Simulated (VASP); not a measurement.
A cell of GdS (space group Fm-3m) near equilibrium:

```xyz
2
Lattice="0.0000 2.7858 2.7858 2.7858 0.0000 2.7858 2.7858 2.7858 0.0000" Properties=species:S:1:pos:R:3 pbc="T T T"
Gd     0.0000     0.0000     0.0000
S      2.7858     2.7858     2.7858
```

Calculation: r2SCAN meta-GGA, VASP's PBE PAW potentials (set 64) (plane waves; VASP).

The 4f electrons are frozen in the core of the lanthanide potential, so the 4f levels and their magnetism are missing.

```
run               ΔE (meV/atom)    σxx    σyy    σzz  largest shear component, with its sign (GPa)  largest force (eV/Å)
----------------  -------------  -----  -----  -----  --------------------------------------------  --------------------
as it is                    0.0  -0.01  -0.01  -0.01                                          0.00                 0.000
after one change           41.1  -0.12   3.09  -0.12                                          0.00                 1.135
```
Stress is in GPa, positive when the cell is compressed.

Question: Which change was made?
(A) biaxial strain of -4.0 % in the xy plane
(B) isotropic strain of -2.0 %
(C) atom 2 (S) moved by -0.150 Å along y
(D) atom 1 (Gd) moved by 0.075 Å along x

Answer: C, atom 2 (S) moved by -0.150 Å along y

The structure comes from a computed database's GdS entry (Fm-3m); how it stands against other phases isn't given here. The run is not spin-polarised. GdS is a metal: Gd³⁺ and S²⁻ leave one conduction electron per formula unit.
